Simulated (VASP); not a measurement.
An input for Quantum ESPRESSO's pw.x (written as the equivalent of a VASP run, and not itself run):

```
&CONTROL
  calculation = 'relax'
  pseudo_dir = './pseudo'
  outdir = './out'
  tprnfor = .true.
  tstress = .true.
  nstep = 30
  forc_conv_thr = 0.00039
/
&SYSTEM
  ibrav = 0
  nat = 3
  ntyp = 2
  ecutwfc = 84
  occupations = 'smearing'
  smearing = 'methfessel-paxton'
  degauss = 0.00735
  input_dft = 'pbe'
/
&ELECTRONS
  conv_thr = 7.3e-09
  electron_maxstep = 100
/
&IONS
/
ATOMIC_SPECIES
  Mg 24.305 Mg.upf
  B 10.810 B.upf
CELL_PARAMETERS angstrom
     1.5410675   -2.7092447    0.0000000
     1.5410675    2.7092447    0.0000000
     0.0000000    0.0000000    3.5556766
ATOMIC_POSITIONS crystal
  Mg   1.0000000  1.0000000  0.0000000
  B    0.3333330  0.6666670  0.5000000
  B    0.6666670  0.3333330  0.5000000
K_POINTS automatic
  10 10 8 0 0 0
```

### Question
Translate this input to VASP (INCAR, KPOINTS, POSCAR, choice of POTCAR).

### Answer
Several could match; the one computed here: 
**INCAR**
```
NELM = 100   ! most electronic steps
ALGO = Normal
EDIFFG = -0.01   ! ionic stop
PREC = Accurate
ISMEAR = 1   ! Methfessel-Paxton
LASPH = .TRUE.
IBRION = 2   ! conjugate gradients
ISIF = 2   ! forces and stress, cell fixed
LREAL = .FALSE.   ! projection in real space or not
EDIFF = 1E-7
LCHARG = .FALSE.
LWAVE = .FALSE.
NSW = 30
SIGMA = 0.1
ENCUT = 600
SYSTEM = MgB2
GGA = PE   ! PBE
```

POSCAR:
```
MgB2
1.0
  1.5410674568  -2.7092447388   0.0000000000
  1.5410674568   2.7092447388   0.0000000000
  0.0000000000   0.0000000000   3.5556765571
Mg B
1 2
Cartesian
  3.0821349136   0.0000000000   0.0000000000
  1.5410674568   0.9030833858   1.7778382785
  1.5410674568  -0.9030833858   1.7778382785
```

### KPOINTS
```
kpoints
0
gamma
  10 10 8
0 0 0
```

POTCAR, in this order: Mg B (PBE.64 set). Program: vasp_std.

Limits of the translation: the potentials are each code's own (VASP's PAW set, PseudoDojo norm-conserving files in pw.x), so ENCUT and ecutwfc are chosen apart and not converted; conv_thr bounds pw.x's estimated SCF error, while EDIFF bounds the energy change between steps; forc_conv_thr acts on force components and is met together with etot_conv_thr.

The compound is MgB2 in the AlB2 type structure. This cell was strained or had an atom moved on purpose. Symmetry was kept, so distortions that lower it aren't found.
